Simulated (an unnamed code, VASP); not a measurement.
# Cross-check of GeCl2 (1T-GeCl2, 1 layer) between VASP and the unnamed code

Wanted: the spread between two codes on one cell, functional and k mesh. Of the first pair: The structure shown is the start of the unnamed-code relaxation below; VASP solves that cell, so the two are compared at the walk's first step.

Program: the unnamed code. Level of theory: plane waves, with VASP 6.6.1 beside it; PBE. Results are calculated unless marked as measured.

### 1. Starting point

The cell holds 3 atoms: 2 Cl and 1 Ge. Cell: a = 3.039 Å, b = 3.039 Å, c = 24.588 Å, α = 90.0°, β = 90.0°, γ = 120.0°. Vacuum lies along c.

### 2. The unnamed code: relaxation, PBE

The unnamed code runs on its default PAW (the set named soft_2) files.

The two programs are compared at the cell with which this relaxation starts, whose forces are those of its first step.

Input file input.yaml:

```yaml
crystal:
  lattice:
    - [3.03854, 0.0, 0.0]
    - [-1.51927, 2.6314528304, 0.0]
    - [0.0, 0.0, 24.5883005154]
  atoms:
    - { symbol: Cl, position: [0.6666666667, 0.3333333333, 0.4473672344] }
    - { symbol: Ge, position: [0.0, 0.0, 0.5] }
    - { symbol: Cl, position: [0.3333333333, 0.6666666667, 0.5526327656] }
kpoints:
  mp_grid: { grid: [12, 12, 1] }
hamiltonian:
  xc: pbe
scf:
  occupations: { method: fermi_dirac, width: 0.05 }
  convergence: { dr2_threshold: 1.0e-08 }
efield:
  axis: 3
  dipole_correction: true
  ramp_position: 0.97
  ramp_width: 0.04
relax:
  f_tol: 0.01
  cell: { fix: [c, alpha, beta] }
output:
  write_potential: true
  write_density: true
  volumetric_format: npy
```

Launch:

```console
$ dft run input.yaml --threads 4 --pin off --max-ram 8192MiB --backend cpu --events-out ev --progress --plain --runs-dir out
```

Numbers of over 12 decimals in the logs are rounded to 6 here.

The log of the run:

```text
Warning: relax.cell: scf.convergence.dr2_threshold = 1e-8 eV is looser than the 3e-10 eV advised for a relaxation that steers and ends on the stress (1e-10 eV for each atom of the cell: 3). What an SCF threshold leaves in a stress goes as its square root, and in the free energy as the threshold itself, and one threshold admits the most on a small cell: [figures from the program's tests cut] Set scf.convergence.dr2_threshold to 3e-10 eV or tighter. The threshold is an SCF's pass mark: one that does not reach it within its budget of iterations ends unconverged, or closes short of it on a stop that the run arms, and scf.convergence.dr2_threshold's page says what that costs each kind of run
Engine: dft, aarch64-unknown-linux-gnu
Pseudopotentials: kind: paw
Pseudopotential: Cl, paw, valence charge 7, recommended cutoff 420 eV (normal), Cl.paw
Pseudopotential: Ge, paw, valence charge 14, recommended cutoff 420 eV (normal), Ge.paw
Functional definition: PBE
  parameter kappa = 0.804
  parameter beta = 0.066725
  exchange = pbe_x(kappa = kappa, mu = beta*pi^2/3)
  correlation = pbe_c(beta = beta)
Crystal: 3 atoms, lattice volume = 196.603 Å³
Basis set: ecut = 420 eV, 3815 PW (Γ), exchange–correlation on 48×48×360 points (8 copies of the dense FFT grid, shifted against one another)
Bands: 18, of which v1, the nominal top of the filled ones, is band 14 counted from 1 (13 counted from 0)
Symmetry: 6 space group operations
k-points: 19 of 144 (time reversal used)
Non-local potential: Cl, projectors of the file, l = 0: 2, l = 1: 2, l = 2: 2
Non-local potential: Ge, projectors of the file, l = 0: 2, l = 1: 2, l = 2: 3, l = 3: 1
PAW form: soft (Blöchl's): semilocal exchange-correlation on the pseudo side does not see the compensation charge
PAW one-centre angular grid: Cl, 110 points (default); XC on 64 Gauss nodes
PAW one-centre angular grid: Ge, 590 points (default); XC on 64 Gauss nodes
Initial density: superposition of atomic densities (neutral atoms: chi_scale 0, normalization atom), corrected by the library's trained network
Initial wavefunctions: pseudopotential atomic-orbital guess
Functional: x = pbe(κ = 0.804, μ = 0.219515), c = pbe(β = 0.066725)
SCF iter   1: F=—  HF=-6449.733397 eV  |F-HF|=—  |Δ(HF+E_count)|=         —  Δρ=4.55e-3  dr2=7.63e-2  ethr=1.77e-3  p=0.000 e·Å  D=3.96e-6 V/Å  ΔV_dip=-0.00 eV  dr2_dipole=2.24e-9  V_vac-E_F(+/−)=1.34/1.34 eV  ⟨swp⟩=11.0  Hψ=2525  notcnv=0
efield: sawtooth ramp at fractional position 0.9700 (set: `efield.ramp_position`, or a place that a band, a saddle search or an elastic batch's reference lends), width 0.0400; the density the first Hamiltonian is built on has a dipole p = 0.000 e·Å; the dipole correction subtracts the counter field D = 3.96e-6 V/Å, which shifts the + side's vacuum level by -0.00 eV against the − side's; the planar-averaged density in the ramp window peaks in size at 9.3e-6 e/Å³
preconditioner: auto → none  [insulator: Δε(μ)=0.805 eV  Ē_g=19.117 eV  σ=0.050 eV  W_gap=1.00  n_scr=14 (ndim 8)  ℏωp=14.0 eV  f_vac=0.752  D(μ)=0.00/eV (n_scr^D=0)  ε∞_Penn≈1.5]
SCF iter   2: F=—  HF=-6449.717327 eV  |F-HF|=—  |Δ(HF+E_count)|=   1.61e-2  Δρ=2.99e-3  dr2=3.05e-2  ethr=2.72e-4  p=0.000 e·Å  D=3.61e-5 V/Å  ΔV_dip=-0.00 eV  dr2_dipole=1.35e-8  V_vac-E_F(+/−)=2.09/2.09 eV  ⟨swp⟩=4.2  Hψ=1039  notcnv=0
SCF iter   3: F=—  HF=-6449.711056 eV  |F-HF|=—  |Δ(HF+E_count)|=   6.27e-3  Δρ=1.61e-3  dr2=3.34e-3  ethr=1.09e-4  p=-0.000 e·Å  D=-1.53e-5 V/Å  ΔV_dip=0.00 eV  dr2_dipole=4.67e-8  V_vac-E_F(+/−)=1.87/1.87 eV  ⟨swp⟩=2.6  Hψ=538  notcnv=0
SCF iter   4: F=—  HF=-6449.711046 eV  |F-HF|=—  |Δ(HF+E_count)|=   9.71e-6  Δρ=5.20e-4  dr2=2.88e-4  ethr=1.19e-5  p=0.000 e·Å  D=1.50e-4 V/Å  ΔV_dip=-0.00 eV  dr2_dipole=1.31e-6  V_vac-E_F(+/−)=1.98/1.98 eV  ⟨swp⟩=3.4  Hψ=671  notcnv=0
SCF iter   5: F=—  HF=-6449.711180 eV  |F-HF|=—  |Δ(HF+E_count)|=   1.34e-4  Δρ=1.35e-4  dr2=1.75e-4  ethr=1.03e-6  p=-0.001 e·Å  D=-7.01e-4 V/Å  ΔV_dip=0.02 eV  dr2_dipole=3.12e-5  V_vac-E_F(+/−)=2.02/2.00 eV  ⟨swp⟩=2.3  Hψ=649  notcnv=0
SCF iter   6: F=—  HF=-6449.711195 eV  |F-HF|=—  |Δ(HF+E_count)|=   1.54e-5  Δρ=1.17e-4  dr2=2.09e-4  ethr=6.25e-7  p=0.001 e·Å  D=7.92e-4 V/Å  ΔV_dip=-0.02 eV  dr2_dipole=3.85e-5  V_vac-E_F(+/−)=2.01/2.03 eV  ⟨swp⟩=2.0  Hψ=419  notcnv=0
SCF iter   7: F=—  HF=-6449.711179 eV  |F-HF|=—  |Δ(HF+E_count)|=   1.64e-5  Δρ=4.05e-5  dr2=1.92e-5  ethr=6.25e-7  p=0.000 e·Å  D=2.40e-4 V/Å  ΔV_dip=-0.01 eV  dr2_dipole=3.52e-6  V_vac-E_F(+/−)=2.02/2.02 eV  ⟨swp⟩=1.4  Hψ=350  notcnv=0
[...]
Basis set: ecut = 420 eV, 6527 PW (Γ), exchange–correlation on 54×54×360 points (8 copies of the dense FFT grid, shifted against one another)
iter 1 solved again at ethr=5.02e-7 eV; its pass at ethr=3.10e-3 eV (dr2=1.41e-4 eV) is discarded
SCF iter   1: F=—  HF=-6456.255634 eV  |F-HF|=—  |Δ(HF+E_count)|=         —  Δρ=7.02e-4  dr2=5.05e-5  ethr=5.02e-7  p=0.000 e·Å  D=2.49e-6 V/Å  ΔV_dip=-0.00 eV  dr2_dipole=5.47e-11  V_vac-E_F(+/−)=5.66/5.66 eV  ⟨swp⟩=3.0  Hψ=2938  notcnv=0
efield: sawtooth ramp at fractional position 0.9700 (set: `efield.ramp_position`, or a place that a band, a saddle search or an elastic batch's reference lends), width 0.0400; the density the first Hamiltonian is built on has a dipole p = 0.000 e·Å; the dipole correction subtracts the counter field D = 2.49e-6 V/Å, which shifts the + side's vacuum level by -0.00 eV against the − side's; the planar-averaged density in the ramp window peaks in size at 6.4e-6 e/Å³
preconditioner: auto → none  [insulator: Δε(μ)=2.615 eV  Ē_g=10.333 eV  σ=0.050 eV  W_gap=1.00  n_scr=14 (ndim 8)  ℏωp=8.7 eV  f_vac=0.744  D(μ)=0.00/eV (n_scr^D=0)  ε∞_Penn≈1.7]
SCF iter   2: F=—  HF=-6456.278722 eV  |F-HF|=—  |Δ(HF+E_count)|=   2.31e-2  Δρ=3.53e-4  dr2=2.50e-5  ethr=1.80e-7  p=0.000 e·Å  D=6.36e-6 V/Å  ΔV_dip=-0.00 eV  dr2_dipole=3.14e-10  V_vac-E_F(+/−)=5.66/5.67 eV  ⟨swp⟩=2.2  Hψ=593  notcnv=0
SCF iter   3: F=—  HF=-6456.286096 eV  |F-HF|=—  |Δ(HF+E_count)|=   7.37e-3  Δρ=1.83e-4  dr2=5.16e-6  ethr=8.94e-8  p=-0.000 e·Å  D=-2.45e-6 V/Å  ΔV_dip=0.00 eV  dr2_dipole=1.48e-9  V_vac-E_F(+/−)=5.66/5.66 eV  ⟨swp⟩=2.0  Hψ=535  notcnv=0
SCF iter   4: F=—  HF=-6456.289247 eV  |F-HF|=—  |Δ(HF+E_count)|=   3.15e-3  Δρ=4.20e-5  dr2=3.46e-7  ethr=1.84e-8  p=0.000 e·Å  D=1.94e-5 V/Å  ΔV_dip=-0.00 eV  dr2_dipole=1.03e-8  V_vac-E_F(+/−)=5.66/5.66 eV  ⟨swp⟩=2.2  Hψ=556  notcnv=0
SCF iter   5: F=—  HF=-6456.289522 eV  |F-HF|=—  |Δ(HF+E_count)|=   2.76e-4  Δρ=7.83e-6  dr2=9.64e-7  ethr=1.24e-9  p=-0.000 e·Å  D=-5.81e-5 V/Å  ΔV_dip=0.00 eV  dr2_dipole=1.58e-7  V_vac-E_F(+/−)=5.66/5.66 eV  ⟨swp⟩=2.8  Hψ=742  notcnv=0
SCF iter   6: F=—  HF=-6456.289528 eV  |F-HF|=—  |Δ(HF+E_count)|=   5.38e-6  Δρ=2.73e-6  dr2=1.06e-7  ethr=1.24e-9  p=0.000 e·Å  D=2.35e-5 V/Å  ΔV_dip=-0.00 eV  dr2_dipole=1.65e-8  V_vac-E_F(+/−)=5.66/5.66 eV  ⟨swp⟩=2.2  Hψ=466  notcnv=0
SCF iter   7: F=-6456.289528 eV  HF=-6456.289528 eV  |F-HF|=1.34e-7  |Δ(HF+E_count)|=   4.73e-7  Δρ=7.10e-7  dr2=3.93e-9  ethr=3.57e-11  p=0.000 e·Å  D=6.82e-6 V/Å  ΔV_dip=-0.00 eV  dr2_dipole=4.67e-10  V_vac-E_F(+/−)=5.66/5.66 eV  ⟨swp⟩=10.3  Hψ=2472  notcnv=0
SCF 12 converged in 7 iterations: F = -6456.289528 eV  dr2 = 3.93e-9
relax step  12: F+E_penalty+E_count = -6456.28952820 eV  Δ(F+E_penalty+E_count) = -1.058e-3 eV  max|allowed force component| = 8.568e-3 eV/Å  Δτ_max = 0.0000 Å  P = +0.011 GPa  Ω = 330.300 Å³  fix = [c, alpha, beta]  reactions: c +0.012 GPa  stress off target by 1.03e-2 GPa on what of the cell is left free  SCF on the basis re-selected at this cell (its energy is not comparable with the rows above)  (7 SCF iters)
basis re-selected at this cell: Δ(F+E_penalty+E_count) = -1.058e-3 eV, ΔP = +0.003 GPa vs the last step (what re-selecting the basis moved, of the pressure what is left beyond the Pulay correction that the steps carried, after the strain that the cell walked since its last selection, with what the two solves' SCF thresholds leave and, on support functions, any second-order correction that the steps lacked; it is no measure of the basis error at this ecutwfc). The dense FFT grid was sized anew with the basis: this SCF ran on 27×27×180 points, the steps before it on 25×25×180, so part of this shift can come from that change (see relax.cell in the input reference). [rest of the remark cut]
WARN: The output density's exchange-correlation potential varies sharply where the density is thin. Do not read a vacuum level from v_tot or v_xc, or from such a field of the output density. On a cell that repeats whose density bears no net charge and no dipole along the vacuum's axis use v_es (v_loc + v_h of the components); under efield.dipole_correction with no amplitude use v_es + v_field, which holds any externa [...]
SCF converged after 7 iterations
Free energy (F): -6456.289528 eV
Harris-Foulkes:  -6456.289528 eV  (|F-HF|=1.34e-7)
Internal energy: -6456.289528 eV  (E = F + TS)
E sigma→0 (E₀):  -6456.289528 eV
Fermi energy:    -3.301693 eV
Dipole field:    D = -0.000016 V/Å  (p = -0.000029 e·Å, saw-weighted, corrected)
Work function:   Φ+ = 5.6605 eV   Φ− = 5.6601 eV
Levels:          The Fermi level and band energies are counted from a zero that moves with the ramp; work functions are not
--- Per-component energies (eV) ---
  E_band       = -463.108527
  E_kinetic    = 428.166677
  E_local      = -18205.124245  (includes V_loc(G=0)·N_el)
  E_nonlocal   = 468.159485
  E_hartree    = 8721.325098
  E_xc         = -288.255244
  E_vxc        = -306.078837  (∫ρ·V_xc dr)
  E_paw        = -3329.785899  (= ΣΔE_a)
  E_vpaw       = -290.884145  (= ΣTr[D̂ρ^β])
  E_aug_tail   = 0.000523  (compensation charges beyond the density's cutoff)
  E_efield     = 0.000000  (sawtooth field / dipole correction)
  E_vefield    = 0.000109  (∫n·V_field dr)
  E_ewald      = 5749.224077
  E_smearing   = -0.000000  (= −TS)
  E_closure    = -0.000000  (closes the sum)
  Σ components = -6456.289528   (vs F -6456.289528, Δ=0.00e0)
--- Forces (eV/Å), atoms counted from 1 ---
  atom   1  Cl     0.00000000     0.00000000    -0.00848625
  atom   2  Ge     0.00000000     0.00000000    -0.00008408
  atom   3  Cl    -0.00000000    -0.00000000     0.00856677
  max |Σ_I F_I| component: 3.56e-6 eV/Å
--- Stress (GPa, compression-positive) ---
        0.010261       0.000000       0.000000
        0.000000       0.010261       0.000000
        0.000000       0.000000       0.012206
  P = ⅓ Tr σ = 0.0109 GPa (0.109 kbar)
--- Band table (eV; the first three rows and the last of 19) ---
  k-point 0: bands = [... 10 lower, -6.3689, -6.3689, -6.3195, -5.3194, -2.0576, -0.6378, -0.6378, 1.8730]
  k-point 1: bands = [... 10 lower, -6.4576, -6.3104, -6.2866, -5.1315, -1.8475, -0.6987, -0.5643, 1.9990]
  k-point 2: bands = [... 10 lower, -6.7322, -6.3013, -6.2451, -4.8912, -1.4551, -0.6518, -0.3782, 2.2435]
  k-point 18: bands = [... 10 lower, -7.7277, -6.3784, -6.3784, -4.6702, -0.0130, -0.0130, 0.3355, 4.0353]
--- Relaxed structure (10 steps of the walk, 10 accepted, 2 SCFs on fresh bases) ---
  F+E_penalty+E_count = -6456.28952820 eV   max|allowed force component| = 8.568e-3 eV/Å   (the final SCF, on the basis selected at the relaxed cell)
  cell:  # Å, volume = 330.3003 Å³
    - [3.938446, 3.330321345235847e-17, 0]
    - [-1.969223, 3.410794, 0]
    - [0, 0, 24.5883005154]
  atoms:
    - { symbol: Cl, position: [0.666667, 0.333333, 0.440253] }
    - { symbol: Ge, position: [0, 0, 0.500000] }
    - { symbol: Cl, position: [0.333333, 0.666667, 0.559747] }
```

Run time: 28 s. Hardware: 4 threads of Arm Neoverse V1, shared host; peak memory 0.6 GiB.

### 3. VASP: single point, PBE, start cell, pair 1

The same cell, functional, mesh and smearing now go to VASP, with its own data sets.

Lines of VASP's logs that name or quote its potential files are left out.

Input file INCAR:

```
SYSTEM = GeCl2
PREC = Accurate
ENCUT = 410
EDIFF = 1E-06
NELM = 120
ISMEAR = -1
SIGMA = 0.05
LREAL = .FALSE.
ALGO = Normal
GGA = PE
NBANDS = 20
LORBIT = 11
LWAVE = .FALSE.
LCHARG = .FALSE.
ISIF = 2
LDIPOL = .TRUE.
IDIPOL = 3
DIPOL = 0.5 0.5 0.5
LVHAR = .TRUE.
LASPH = .TRUE.
GGA_COMPAT = .FALSE.
EFERMI = MIDGAP
NELMDL = -8
```

Input file POSCAR:

```
GeCl2
1.0
    3.0385400000      0.0000000000      0.0000000000
   -1.5192700000      2.6314530000      0.0000000000
    0.0000000000      0.0000000000     24.5883010000
Cl Ge
2 1
Direct
    0.6666666667      0.3333333333      0.4473672256
    0.3333333333      0.6666666667      0.5526327744
    0.0000000000      0.0000000000      0.4999999797
```

Input file KPOINTS:

```
Automatic mesh
0
Gamma
12 12 1
0 0 0
```

Potentials, in the order of the species: Cl and Ge_d (PBE family, release 64).

Launch:

```console
$ mpirun -np 1 vasp_std
```

The log of the run:

```text
[banner, memory and clock lines left out]
running    1 mpi-ranks, on    1 nodes
 distrk:  each k-point on    1 cores,    1 groups
 distr:  one band on    1 cores,    1 groups

 POSCAR found type information on POSCAR ClGe
 POSCAR found :  2 types and       3 ions
 LDA part: xc-table for (Slater+PW92), standard interpolation
 POSCAR, INCAR and KPOINTS ok, starting setup
 FFT: planning ... GRIDC
 FFT: planning ... GRID_SOFT
 FFT: planning ... GRID
 WAVECAR not read
 entering main loop
       N       E                     dE             d eps       ncg     rms          rms(c)
DAV:   1     0.260626236323E+03    0.26063E+03   -0.11642E+04   844   0.140E+03
DAV:   2     0.320858923846E+02   -0.22854E+03   -0.22147E+03  1032   0.363E+02
DAV:   3    -0.285245086380E+01   -0.34938E+02   -0.34535E+02  1056   0.133E+02
DAV:   4    -0.406215423855E+01   -0.12097E+01   -0.12028E+01  1072   0.289E+01
DAV:   5    -0.409624206443E+01   -0.34088E-01   -0.34076E-01  1096   0.444E+00
DAV:   6    -0.409705773550E+01   -0.81567E-03   -0.81559E-03  1224   0.567E-01
DAV:   7    -0.409708470706E+01   -0.26972E-04   -0.26971E-04  1148   0.907E-02
DAV:   8    -0.409708612877E+01   -0.14217E-05   -0.14217E-05  1252   0.194E-02    0.225E+01
DAV:   9    -0.391594179971E+01    0.18114E+00   -0.31618E-01  1020   0.551E+00    0.130E+01
DAV:  10    -0.389425739435E+01    0.21684E-01   -0.28490E-01  1052   0.404E+00    0.108E+00
DAV:  11    -0.388840307232E+01    0.58543E-02   -0.41454E-02   984   0.171E+00    0.323E-01
DAV:  12    -0.388845198589E+01   -0.48914E-04   -0.23601E-03  1052   0.472E-01    0.112E-01
DAV:  13    -0.388840451803E+01    0.47468E-04   -0.29228E-04  1056   0.207E-01    0.252E-02
DAV:  14    -0.388840443196E+01    0.86071E-07   -0.46727E-05  1172   0.737E-02    0.111E-02
DAV:  15    -0.388841100344E+01   -0.65715E-05   -0.15679E-05  1020   0.326E-02    0.556E-03
DAV:  16    -0.388842031655E+01   -0.93131E-05   -0.79559E-06   924   0.118E-02    0.454E-03
DAV:  17    -0.388844784981E+01   -0.27533E-04   -0.72461E-06   828   0.837E-03    0.426E-03
DAV:  18    -0.388847102857E+01   -0.23179E-04   -0.23245E-06   800   0.651E-03    0.106E-03
DAV:  19    -0.388849358868E+01   -0.22560E-04   -0.22954E-06   760   0.352E-03    0.173E-03
DAV:  20    -0.388849975756E+01   -0.61689E-05   -0.44190E-07   840   0.168E-03    0.349E-04
DAV:  21    -0.388850456823E+01   -0.48107E-05   -0.32793E-07   724   0.151E-03    0.201E-04
DAV:  22    -0.388850539550E+01   -0.82727E-06   -0.46473E-08   784   0.652E-04
   1 F= -.38885054E+01 E0= -.38884993E+01  d E =-.122462E-04
```

(Continued in part 2 of 2.)

[Lines on the potential files, build, host, timing and source positions are cut from VASP's logs without a mark.]

[Logs are printed without paths, hosts, clocks, repeated set-up lines and the standing remarks that a program may print on its own settings, such as how far it seeks lower states.]

[Hosts, paths, dates, database ids (printed as entryN), source tags and the programs' standing remarks are cut or masked in the printed files.]

[VASP runs that did not converge can be left out without a line of their own.]
